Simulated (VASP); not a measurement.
A convergence study with VASP on Ni₃Al (L1_2): a few settings are varied, all else stays as given below, so the limit is that of these other settings. The cell's lengths are 1 % over those of the tabulated start and one atom is moved, so it is off equilibrium.

```
AlNi3
1.0
    3.60570     0.00000     0.00000
    0.00000     3.60570     0.00000
    0.00000     0.00000     3.60570
Al Ni
1 3
Direct
  0.00000   0.00000   0.00000
  0.00000   0.50000   0.50000
  0.50000   0.00000   0.50000
  0.51681   0.50000   0.00000
```
Starting moments (μB, in the order of the record's atoms Al Ni Ni Ni): 0.0 0.5 0.5 0.5.

Method: PBE GGA, VASP's PBE PAW potentials (set 64) (plane waves; VASP 6.6.1). The last row used: 900 eV cut-off, 8×8×8 Γ-centred mesh, first-order Methfessel-Paxton smearing of 0.10 eV, potentials Al Ni_pv.

Energies of different potentials or hybrids have different zeros.

```tsv
setting	E (eV/atom)	pressure (GPa)	largest force (eV/Å)	moment (μB)	plane waves
ENCUT = 300, POTCAR Al Ni	-5.4699	-5.37	0.446	0.769	568
ENCUT = 400, POTCAR Al Ni	-5.4644	-5.64	0.445	0.766	876
ENCUT = 520, POTCAR Al Ni	-5.4636	-5.21	0.445	0.766	1328
ENCUT = 700, POTCAR Al Ni	-5.4634	-5.22	0.445	0.765	2000
ENCUT = 900, POTCAR Al Ni	-5.4634	-5.21	0.445	0.765	2897
ENCUT = 300, POTCAR Al_GW Ni	-5.4736	-5.48	0.445	0.769	568
ENCUT = 400, POTCAR Al_GW Ni	-5.4672	-5.72	0.444	0.766	876
ENCUT = 520, POTCAR Al_GW Ni	-5.4664	-5.30	0.444	0.766	1328
ENCUT = 700, POTCAR Al_GW Ni	-5.4662	-5.32	0.445	0.766	2000
ENCUT = 900, POTCAR Al_GW Ni	-5.4662	-5.30	0.444	0.766	2897
ENCUT = 300, POTCAR Al_sv_GW Ni	-5.5414	-18.52	0.455	-0.767	568
ENCUT = 400, POTCAR Al_sv_GW Ni	-5.4549	-11.49	0.449	0.766	876
ENCUT = 520, POTCAR Al_sv_GW Ni	[?]	[?]	0.444	0.766	1328
ENCUT = 700, POTCAR Al_sv_GW Ni	-5.4697	-5.57	0.445	0.765	2000
ENCUT = 900, POTCAR Al_sv_GW Ni	-5.4698	-5.32	0.445	0.765	2897
ENCUT = 300, POTCAR Al Ni_pv	-5.1685	-119.45	0.491	0.746	568
ENCUT = 400, POTCAR Al Ni_pv	-5.4809	-7.00	0.449	0.792	876
ENCUT = 520, POTCAR Al Ni_pv	-5.4782	-7.00	0.451	0.790	1328
ENCUT = 700, POTCAR Al Ni_pv	-5.4781	-5.25	0.451	0.789	2000
ENCUT = 900, POTCAR Al Ni_pv	-5.4778	-5.30	0.451	0.789	2897
```

What belongs in the gaps?

- ENCUT = 520, POTCAR Al_sv_GW Ni, E (eV/atom): -5.4668
- ENCUT = 520, POTCAR Al_sv_GW Ni, pressure (GPa): -5.59

Left out are rungs that failed or repeat a setting and relaxations that didn't move; long series are thinned to 24 rows.

The compound is Ni3Al in the L1_2 structure. The cell was not relaxed at this level, it is distorted from the ideal structure. The start was ferromagnetic; other spin orders were not tried. The negative moment in one row is the same ferromagnetic order with all spins reversed, which without spin–orbit coupling or a field has the same energy, so its sign is no effect of the cut-off.
